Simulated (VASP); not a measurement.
# LaAs (F-43m) in VASP: notebook

The runs below take LaAs through single point, with PBE.

All numbers are computed with VASP 6.6.1; they aren't measurements. Logs are shortened: lines on timing, memory, paths and dates and some standing lists are left out, and cuts for length are marked.

## (1) The cell of the first run

Symmetry: F-43m, No. 216, cubic system. Conventional cell: a = 6.808 Å, b = 6.808 Å, c = 6.808 Å, α = 90.00°, β = 90.00°, γ = 90.00°. La (site symmetry -43m) has 4 As at 2.95 Å within 3.9 Å. Within 3.9 Å of As (site symmetry -43m) lie 4 La at 2.95 Å.

## (2) Single point, PBE

Input file INCAR:

```
SYSTEM = LaAs
PREC = Accurate ; ENCUT = 500
EDIFF = 1E-6 ; ISMEAR = -5
SIGMA = 0.1 ; LREAL = .False.
LASPH = .True. ; NELM = 200
ALGO = Normal ; ISIF = 2
LWAVE = .False. ; LCHARG = .False.
GGA = PE ; NBANDS = 15
GGA_COMPAT = .False. ; LMAXMIX = 6
```

Input file KPOINTS:

```
Automatic mesh
0
Gamma
  10 10 10
  0 0 0
```

Input file POSCAR:

```
LaAs
1.0
    0.0000000000      3.4041652813      3.4041652813
    3.4041652813      0.0000000000      3.4041652813
    3.4041652813      3.4041652813      0.0000000000
La As
1 1
Direct
    0.0000000000      0.0000000000      0.0000000000
    0.2500000000      0.2500000000      0.2500000000
```

Potentials or basis: VASP PAW PBE potentials, release 64 (La, As).

The run is started by

```bash
$ cat potpaw_PBE.64/La/POTCAR potpaw_PBE.64/As/POTCAR > POTCAR
$ mpirun -np 1 vasp_std > vasp.out
```

OUTCAR:

```text
SYSTEM = LaAs
   PREC = Accurate
   ENCUT = 500
   EDIFF = 1E-6
   ISMEAR = -5
   LREAL = .False.
   LASPH = .True.
   NELM = 200
   ISIF = 2
   GGA = PE

 ion  position               nearest neighbor table
   1  0.000  0.000  0.000-   2 2.95   2 2.95   2 2.95   2 2.95
   2  0.250  0.250  0.250-   1 2.95   1 2.95   1 2.95   1 2.95

  LATTYP: Found a face centered cubic cell.
 ALAT       =     6.8083305626

  Lattice vectors:

 A1 = (   0.0000000000,   3.4041652813,   3.4041652813)
 A2 = (   3.4041652813,   0.0000000000,   3.4041652813)
 A3 = (   3.4041652813,   3.4041652813,   0.0000000000)

Analysis of symmetry for initial positions (statically):
=====================================================================
 Subroutine PRICEL returns:
 Original cell was already a primitive cell.

 Routine SETGRP: Setting up the symmetry group for a
 face centered cubic supercell.

 Subroutine GETGRP returns: Found 24 space group operations
 (whereof 24 operations were pure point group operations)
 out of a pool of 48 trial point group operations.

The static configuration has the point symmetry T_d .

Analysis of symmetry for dynamics (positions and initial velocities):
=====================================================================
 Subroutine PRICEL returns:
 Original cell was already a primitive cell.

 Routine SETGRP: Setting up the symmetry group for a
 face centered cubic supercell.

 Subroutine GETGRP returns: Found 24 space group operations
 (whereof 24 operations were pure point group operations)
 out of a pool of 48 trial point group operations.

The dynamic configuration has the point symmetry T_d .

 Subroutine INISYM returns: Found 24 space group operations
 (whereof 24 operations are pure point group operations),
 and found     1 'primitive' translations

----------------------------------------------------------------------------------------

                                     Primitive cell

  volume of cell :      78.8973

  direct lattice vectors                    reciprocal lattice vectors
     0.000000000  3.404165281  3.404165281    -0.146878885  0.146878885  0.146878885
     3.404165281  0.000000000  3.404165281     0.146878885 -0.146878885  0.146878885
     3.404165281  3.404165281  0.000000000     0.146878885  0.146878885 -0.146878885

  length of vectors
     4.814216709  4.814216709  4.814216709     0.254401691  0.254401691  0.254401691

  position of ions in fractional coordinates (direct lattice)
     0.000000000  0.000000000  0.000000000
     0.250000000  0.250000000  0.250000000

  ion indices of the primitive-cell ions
   primitive index   ion index
                 1           1
                 2           2

----------------------------------------------------------------------------------------

 KPOINTS: Automatic mesh

Automatic generation of k-mesh.
 Grid dimensions read from file:
 generate k-points for:   10   10   10

 Generating k-lattice:

  Cartesian coordinates                     Fractional coordinates (reciprocal lattice)
    -0.014687888  0.014687888  0.014687888     0.100000000  0.000000000  0.000000000
     0.014687888 -0.014687888  0.014687888     0.000000000  0.100000000  0.000000000
     0.014687888  0.014687888 -0.014687888     0.000000000  0.000000000  0.100000000

  Length of vectors
     0.025440169  0.025440169  0.025440169

  Shift w.r.t. Gamma in fractional coordinates (k-lattice)
     0.000000000  0.000000000  0.000000000

 TETIRR: Found    148 inequivalent tetrahedra from     6000

 Subroutine IBZKPT returns following result:
 ===========================================

 Found     47 irreducible k-points:

 Following reciprocal coordinates:
            Coordinates               Weight
  0.000000  0.000000  0.000000      1.000000
  0.100000  0.000000  0.000000      8.000000
  0.200000  0.000000  0.000000      8.000000
  0.300000  0.000000  0.000000      8.000000
  0.400000  0.000000  0.000000      8.000000
  0.500000  0.000000  0.000000      4.000000
[... 16 lines left out ...]
  0.300000  0.300000  0.000000      6.000000
  0.400000  0.300000  0.000000     24.000000
 [... further k-points ...]
   k-points           NKPTS =     47   k-points in BZ     NKDIM =     47   number of bands    NBANDS=     15
   number of dos      NEDOS =    301   number of ions     NIONS =      2
   total plane-waves  NPLWV =  46656
   dimension x,y,z NGX =    36 NGY =   36 NGZ =   36
   dimension x,y,z NGXF=    72 NGYF=   72 NGZF=   72
   ions per type =               1   1
   NGX,Y,Z   is equivalent  to a cutoff of  12.43, 12.43, 12.43 a.u.
   NGXF,Y,Z  is equivalent  to a cutoff of  24.86, 24.86, 24.86 a.u.
 SYSTEM =  LaAs
   PREC   = accura    normal or accurate (medium, high low for compatibility)
   ISTART =      0    job   : 0-new  1-cont  2-samecut
   ICHARG =      2    charge: 1-file 2-atom 10-const
   ISPIN  =      1    spin polarized calculation?
   LNONCOLLINEAR =      F non collinear calculations
   LSORBIT =      F    spin-orbit coupling
   LASPH  =      T    aspherical Exc in radial PAW
   ENCUT  =  500.0 eV  36.75 Ry    6.06 a.u.   8.78  8.78  8.78*2*pi/ulx,y,z
   NELM   =    200;   NELMIN=  2; NELMDL= -5     # of ELM steps
   EDIFF  = 0.1E-05   stopping-criterion for ELM
   LREAL  =      F    real-space projection
   EDIFFG = 0.1E-04   stopping-criterion for IOM
   NSW    =      0    number of steps for IOM
   IBRION =     -1    ionic relax: 0-MD 1-quasi-New 2-CG
   NFREE  =      0    steps in history (QN), initial steepest desc. (CG)
   ISIF   =      2    stress and relaxation
   ISYM   =      2    0-nonsym 1-usesym 2-fastsym
   POTIM  = 0.5000    time-step for ionic-motion
   TEBEG  =    0.0;   TEEND  =   0.0 temperature during run
   PSTRESS=    0.0 pullay stress
   NELECT =      16.0000    total number of electrons
   NUPDOWN=      -1.0000    fix difference up-down
   EMIN   =  10.00;   EMAX   =-10.00  energy-range for DOS
   EFERMI =   0.00;   METHOD = LEGACY
   ISMEAR =    -5;   SIGMA  =   0.10  broadening in eV -4-tet -1-fermi 0-gaus
   EFERMI_NEDOS =   21; number of points for ismear=-14 and -15
   IALGO  =     38    algorithm
   IMIX   =      4    mixing-type and parameters
     AMIX     =   0.40;   BMIX     =  1.00
     AMIX_MAG =   1.60;   BMIX_MAG =  1.00
  volume/ion in A,a.u.               =      39.45       266.21
  Fermi-wavevector in a.u.,A,eV,Ry     =   0.961821  1.817578 12.586741  0.925099
  Thomas-Fermi vector in A             =   2.091226
   LORBIT       =      0    0 simple, 1 ext, 2 COOP (PROOUT), +10 PAW based schemes
   GGA     = PE    functional components
   LHFCALC =     F    Hartree Fock is set to
   AEXX    =    0.0000 exact exchange contribution
   IVDW    =     0    specifies the selected vdW correction
   LEPSILON=     F    determine dielectric tensor
   LRPA    =     F    only Hartree local field effects (RPA)
 non-spin polarized calculation
 Fermi weights with tetrahedron method with Bloechl corrections
  energy-cutoff  :      500.00
  volume of cell :       78.90
 maximum number of plane-waves:      2044
   NGX = 17   NGY = 17   NGZ = 17

 number of electron      15.9999998 magnetization

 Free energy of the ion-electron system (eV)
  ---------------------------------------------------
  ext. energy  EPLUGINS =         0.00000000
  ---------------------------------------------------
  free energy    TOTEN  =       -11.72835404 eV

  energy without entropy =      -11.72835404  energy(sigma->0) =      -11.72835404

 E-fermi :   3.2055     XC(G=0):  -8.0878

 val. band max:        3.2038732688   @ k =  -0.3000   0.5000   0.2000
 cond. band min:       4.6522840701   @ k =  -0.3000   0.5000   0.2000
 fundamental gap:      1.4484108013
 Fermi energy:         3.2055116328

 k-point     1 :       0.0000    0.0000    0.0000
  band No.  band energies     occupation
      1     -28.9160      2.00000
      2     -12.5821      2.00000
      3     -12.5821      2.00000
      4     -12.5821      2.00000
      5      -5.7849      2.00000
      6       2.0590      2.00000
      7       2.0590      2.00000
      8       2.0590      2.00000
      9       4.7678      0.00000
     10       5.8129      0.00000
     11       5.8129      0.00000
     12       5.8129      0.00000
     13       5.9570      0.00000
     14       5.9570      0.00000
     15       5.9570      0.00000

 k-point     2 :       0.1000    0.0000    0.0000
  band No.  band energies     occupation
      1     -28.9150      2.00000
      2     -12.6075      2.00000
      3     -12.5849      2.00000
      4     -12.5849      2.00000
      5      -5.7353      2.00000
      6       1.9720      2.00000
      7       2.0997      2.00000
      8       2.0997      2.00000
      9       4.9631      0.00000
     10       5.7801      0.00000
     11       5.7801      0.00000
     12       5.8057      0.00000
     13       5.9296      0.00000
     14       5.9297      0.00000
     15       5.9575      0.00000

 k-point     3 :       0.2000    0.0000    0.0000
  band No.  band energies     occupation
      1     -28.9123      2.00000
      2     -12.6725      2.00000
      3     -12.5923      2.00000
      4     -12.5923      2.00000
      5      -5.6093      2.00000
      6       1.8451      2.00000
      7       2.2025      2.00000
      8       2.2025      2.00000
      9       5.3016      0.00000
     10       5.7003      0.00000
     11       5.7003      0.00000
     12       5.7908      0.00000
     13       5.9103      0.00000
     14       5.9103      0.00000
     15       5.9590      0.00000
[... 343 lines left out ...]
 k-point    23 :       0.3000    0.3000    0.0000
  band No.  band energies     occupation
      1     -28.9065      2.00000
      2     -12.7613      2.00000
      3     -12.6295      2.00000
      4     -12.6295      2.00000
      5      -5.3515      2.00000
      6       1.4425      2.00000
      7       2.6944      2.00000
      8       2.6944      2.00000
      9       4.8267      0.00000
     10       5.6625      0.00000
     11       5.7858      0.00000
     12       5.8582      0.00000
     13       5.8582      0.00000
     14       5.9763      0.00000
     15       6.0021      0.00000

 k-point    24 :       0.4000    0.3000    0.0000
  band No.  band energies     occupation
      1     -28.9044      2.00000
      2     -12.7980      2.00000
      3     -12.6442      2.00000
      4     -12.6379      2.00000
      5      -5.2604      2.00000
      6       1.4612      2.00000
      7       2.8136      2.00000
      8       2.8438      2.00000
      9       4.8054      0.00000
     10       5.6800      0.00000
     11       5.7669      0.00000
     12       5.8481      0.00000
     13       5.8622      0.00000
     14       5.9637      0.00000
     15       6.0101      0.00000

 [... further k-points ...]
[... 5 lines left out ...]
  --------------------------------------------------------------------------------------
  -------------------------------------------------------------------------------------
  Total       -0.0009108     -0.0009108     -0.0009108     -0.0000000     -0.0000000      0.0000000
  in kB       -0.0184950     -0.0184950     -0.0184950     -0.0000000     -0.0000000      0.0000000
  external PRESSURE =      -0.0184950 kB  Pullay stress =       0.0000000 kB

 VOLUME and BASIS-vectors are now :
 -----------------------------------------------------------------------------
  energy-cutoff  :      500.00
  volume of cell :       78.90
      direct lattice vectors                 reciprocal lattice vectors
     0.000000000  3.404165281  3.404165281    -0.146878885  0.146878885  0.146878885
     3.404165281  0.000000000  3.404165281     0.146878885 -0.146878885  0.146878885
     3.404165281  3.404165281  0.000000000     0.146878885  0.146878885 -0.146878885

 POSITION                                       TOTAL-FORCE (eV/Angst)
 -----------------------------------------------------------------------------------
      0.00000      0.00000      0.00000         0.000000      0.000000      0.000000
      1.70208      1.70208      1.70208        -0.000000     -0.000000     -0.000000
 -----------------------------------------------------------------------------------
    total drift:                                0.000000      0.000000      0.000000

  FREE ENERGIE OF THE ION-ELECTRON SYSTEM (eV)
  ---------------------------------------------------
  free  energy   TOTEN  =       -11.7283540447 eV

  energy  without entropy=      -11.7283540447  energy(sigma->0) =      -11.72835404
```

Wall time 63 s (1 thread of Intel Xeon 8481C, shared host); peak memory 0.25 GiB.

What came out:

* Free energy: -11.7284 eV
* Pressure: 0.0 GPa
* Band gap on the k mesh: 1.45 eV

Levels at points of the mesh, in eV from the valence-band top:
```csv
k point,band 5,band 6,band 7,band 8,band 9,band 10,band 11,band 12
"(0.00, 0.00, 0.00)",-8.99,-1.14,-1.14,-1.14,1.56,2.61,2.61,2.61
"(0.50, 0.00, 0.00)",-8.51,-1.17,-0.78,-0.78,2.31,2.48,2.49,2.49
"(0.50, 0.50, 0.00)",-8.35,-1.85,-0.02,-0.02,1.52,2.44,2.56,2.64
```

Caveat: spin-orbit coupling is left out, which moves the levels of the heavy elements. A k mesh can miss the band edges.

## (3) Single point, PBE (39.52 Å³/atom)

Input file INCAR:

```
PREC = Accurate ; ENCUT = 500
EDIFF = 1E-6 ; ISMEAR = 0
SIGMA = 0.05 ; LREAL = F
LASPH = T ; NELM = 200
ALGO = Normal ; ISIF = 2
LWAVE = F ; LCHARG = F
GGA = PE ; NBANDS = 15
GGA_COMPAT = F ; LMAXMIX = 6
```

Input file KPOINTS:

```
regular mesh
0
Gamma
  10 10 10
```

Input file POSCAR:

```
LaAs
1.0
    0.0000000000      3.4060782076      3.4060782076
    3.4060782076      0.0000000000      3.4060782076
    3.4060782076      3.4060782076      0.0000000000
La As
1 1
Direct
    0.0000000000      0.0000000000      0.0000000000
    0.2500000000      0.2500000000      0.2500000000
```

Potentials or basis: VASP PAW PBE potentials, release 64 (La, As).

The run is started by

```bash
$ cat potpaw_PBE.64/La/POTCAR potpaw_PBE.64/As/POTCAR > POTCAR
$ mpirun -np 1 vasp_std > vasp.out
```

Wall time 67 s (1 thread of Intel Xeon 8481C, shared host); peak memory 0.25 GiB.

Results (log left out):

```yaml
Free_energy: -11.7283 eV
Pressure: -0.1 GPa
Band_gap_on_the_k_mesh: 1.45 eV
```

Levels at points of the mesh, in eV from the valence-band top:
| k point | band 5 | band 6 | band 7 | band 8 | band 9 | band 10 | band 11 | band 12 |
| --- | --- | --- | --- | --- | --- | --- | --- | --- |
| (0.00, 0.00, 0.00) | -8.99 | -1.14 | -1.14 | -1.14 | 1.56 | 2.60 | 2.60 | 2.60 |
| (0.50, 0.00, 0.00) | -8.51 | -1.17 | -0.77 | -0.77 | 2.30 | 2.48 | 2.49 | 2.49 |
| (0.50, 0.50, 0.00) | -8.35 | -1.84 | -0.02 | -0.02 | 1.52 | 2.44 | 2.55 | 2.63 |

Caveat: spin-orbit coupling is left out, which moves the levels of the heavy elements. A k mesh can miss the band edges.

(Continued in part 2 of 2.)
